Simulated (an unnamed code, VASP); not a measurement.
# Cross-check of HC4 between VASP and the unnamed code, part 2 of 2

One calculation is typed for both programs; each brings its own data sets. How far apart do they land? Of the first pair: The structure shown is frame 53 of the unnamed code's trajectory.

VASP 6.6.1 and the unnamed code.

So far. Step 4 (Comparison): The forces differ by 11 meV/Å r.m.s., which is 0.8 % of the r.m.s. force of 1.376 eV/Å (both taken over all components). Where the cell holds vacuum, a pressure given here is an average over it and none of the material. Step 5 (unnamed code: dynamics, RPBE with D3(BJ)): This is the run of step 2 again, met here at its other cell.

**7. Comparison**

Forces on 9 of the 160 atoms, those with the largest forces and the largest differences (eV/Å; atoms numbered as in POSCAR):

| atom | unnamed code x, y, z | VASP x, y, z |
| --- | --- | --- |
| C16 | -4.927, -0.634, -0.433 | -4.942, -0.633, -0.429 |
| C26 | 2.588, 1.058, -3.486 | 2.599, 1.059, -3.486 |
| C53 | -3.947, -2.438, 1.011 | -3.976, -2.452, 0.999 |
| C58 | -3.124, -0.179, -2.900 | -3.163, -0.188, -2.906 |
| C69 | -3.783, -1.688, 1.077 | -3.813, -1.695, 1.064 |
| C78 | 3.415, 2.324, -2.365 | 3.451, 2.337, -2.359 |
| C81 | -0.345, -0.530, -4.294 | -0.342, -0.524, -4.311 |
| C117 | 0.059, 0.328, -2.860 | 0.045, 0.313, -2.893 |
| C120 | -0.557, -2.269, 4.640 | -0.557, -2.274, 4.660 |

The forces differ by 12 meV/Å r.m.s., which is 0.8 % of the r.m.s. force of 1.434 eV/Å (both taken over all components). Where the cell holds vacuum, a pressure given here is an average over it and none of the material.

**8. The unnamed code: dynamics, RPBE with D3(BJ)**

One frame of this run of dynamics is then solved in both programs, so the motion causes no difference.

The structure compared here is frame 158 of the unnamed code's trajectory.

This is the run of step 2 again, met here at its other cell.

**9. VASP: single point, RPBE with D3(BJ), pair 3**

The same cell, functional, mesh and smearing now go to VASP, with its own data sets.

File INCAR:

```
SYSTEM = HC4
PREC = Accurate
ENCUT = 520
EDIFF = 1E-06
NELM = 120
ISMEAR = -1
SIGMA = 0.05
LREAL = Auto
ALGO = Normal
GGA = RP
IVDW = 12
NBANDS = 384
LORBIT = 11
LWAVE = .FALSE.
LCHARG = .FALSE.
ISIF = 2
LASPH = .TRUE.
GGA_COMPAT = .FALSE.
EFERMI = MIDGAP
```

File POSCAR:

```
HC4
1.0
   10.0890000000      0.0000000000      0.0000000000
   -5.0445000000      8.7373300000      0.0000000000
    0.0000000000      0.0000000000     20.8730800000
C H
128 32
Direct
    0.3290495579      0.9129905818      0.3614464181
    0.2417578377      0.0037654524      0.3342918247
    0.1668279217      0.8304939839      0.4647852641
    0.3350184933      0.9205672671      0.4367347799
    0.2524420440      0.9967266888      0.5593137189
    0.1666011321      0.8326571161      0.5372566004
    0.3283251918      0.9211166340      0.6578233782
    0.2543092539      0.0049214119      0.6349470227
    0.3341192623      0.6662561675      0.3632861082
    0.2548141281      0.7461432726      0.3421823708
    0.1685479851      0.5811042962      0.4634534051
    0.3290730252      0.6580271090      0.4361646676
    0.2465080307      0.7491762358      0.5580537228
    0.1648428411      0.5820199077      0.5352827661
    0.3334273895      0.6705023159      0.6649138508
    0.2530139991      0.7513050325      0.6363411629
    0.5778192089      0.9126014469      0.3668313445
    0.4954334386      0.9889439909      0.3355374482
    0.4189666342      0.8368231485      0.4613693810
    0.5862759354      0.9138146322      0.4407255661
    0.4981265545      0.9955592841      0.5635200938
    0.4174224205      0.8361135496      0.5376973595
    0.5853583070      0.9168361502      0.6598259576
    0.5003944681      0.9976766358      0.6350811667
    0.3283084234      0.4172670598      0.3685656357
    0.2464036436      0.5010340688      0.3411140090
    0.1630570303      0.3301580689      0.4630126460
    0.3455279465      0.4247064034      0.4391350007
    0.2523351018      0.4979896605      0.5619103649
    0.1633300862      0.3386732560      0.5356660349
[... 124 atom lines left out ...]
    0.7686191142      0.2509462273      0.2898853451
    0.8226482701      0.1592820690      0.7089178981
    0.0082111318      0.5182361202      0.2912794853
    0.0726879705      0.3861133779      0.7075045944
    0.9785648239      0.2509347821      0.2892289973
    0.0529409543      0.1715970439      0.7109108958
```

File KPOINTS:

```
Automatic mesh
0
Gamma
1 1 1
0 0 0
```

The projector-augmented-wave data sets are C and H (PBE family, release 64).

Started as:

```sh
$ export OMP_NUM_THREADS=3
$ mpirun -np 1 vasp_gam
```

What it wrote:

```text
[... set-up lines as in an earlier step ...]
 entering main loop
       N       E                     dE             d eps       ncg     rms          rms(c)
DAV:   1     0.526977675125E+04    0.52698E+04   -0.28966E+05   784   0.134E+03
DAV:   2    -0.640412852344E+03   -0.59102E+04   -0.55932E+04  1096   0.331E+02
DAV:   3    -0.124588381505E+04   -0.60547E+03   -0.59867E+03   992   0.109E+02
DAV:   4    -0.126543415780E+04   -0.19550E+02   -0.19482E+02  1024   0.218E+01
[...]
DAV:  22    -0.120740354057E+04   -0.16336E-04   -0.11307E-06   632   0.119E-03    0.384E-04
DAV:  23    -0.120740354225E+04   -0.16752E-05   -0.12315E-07   672   0.467E-04    0.339E-04
DAV:  24    -0.120740354272E+04   -0.46918E-06   -0.30078E-08   640   0.349E-04
   1 F= -.12774538E+04 E0= -.12774538E+04  d E =-.119039E-09
```

Hardware: 1 × NVIDIA H100 80GB HBM3 (shared with other runs) with 1 MPI rank × 3 threads of AMD EPYC 7R13 (Zen 3), shared host.

OUTCAR, selected parts (step 9):

```text
  FREE ENERGIE OF THE ION-ELECTRON SYSTEM (eV)
  ---------------------------------------------------
  free  energy   TOTEN  =     -1277.4537972893 eV

  energy  without entropy=    -1277.4537972892  energy(sigma->0) =    -1277.45379729
```

**10. Differences**

Forces on 10 of the 160 atoms, those with the largest forces and the largest differences (eV/Å; atoms numbered as in POSCAR):

| atom | unnamed code x, y, z | VASP x, y, z |
| --- | --- | --- |
| C1 | 0.335, 1.675, -0.529 | 0.313, 1.697, -0.526 |
| C2 | 2.766, -1.134, 6.248 | 2.781, -1.133, 6.229 |
| C39 | 0.792, -1.813, -4.843 | 0.804, -1.816, -4.833 |
| C57 | 1.154, -2.056, -0.430 | 1.184, -2.045, -0.425 |
| C83 | -3.077, -3.462, -2.107 | -3.093, -3.470, -2.105 |
| C89 | -0.423, 2.864, 0.074 | -0.436, 2.894, 0.088 |
| C103 | 1.456, 1.633, -4.048 | 1.464, 1.638, -4.045 |
| C106 | -2.287, -3.318, -1.622 | -2.307, -3.330, -1.629 |
| C111 | -0.868, -1.410, -5.810 | -0.866, -1.415, -5.789 |
| H156 | 0.363, 0.161, 4.271 | 0.361, 0.159, 4.279 |

The forces differ by 12 meV/Å r.m.s., which is 0.8 % of the r.m.s. force of 1.505 eV/Å (both taken over all components). Where the cell holds vacuum, a pressure given here is an average over it and none of the material.

**11. What came out**

| Property | Result |
| --- | --- |
| r.m.s. force difference (single point, RPBE with D3(BJ), pair 1) | 0.83 % of the r.m.s. force |
| r.m.s. force difference (single point, RPBE with D3(BJ), pair 2) | 0.85 % of the r.m.s. force |
| r.m.s. force difference (single point, RPBE with D3(BJ), pair 3) | 0.77 % of the r.m.s. force |

**Reading.** The r.m.s. force difference is 0.85 % of the r.m.s. force (single point, RPBE with D3(BJ), pair 2), within the 3 % picked in this series as the mark of a large difference. How closely two codes agree says nothing of how well the functional describes the real material.

[Lines on the potential files, build, host, timing and source positions are cut from VASP's logs without a mark.]

[Logs are printed without paths, hosts, clocks, repeated set-up lines and the standing remarks that a program may print on its own settings, such as how far it seeks lower states.]

[Hosts, paths, dates, database ids (printed as entryN), source tags and the programs' standing remarks are cut or masked in the printed files.]

[VASP runs that did not converge can be left out without a line of their own.]
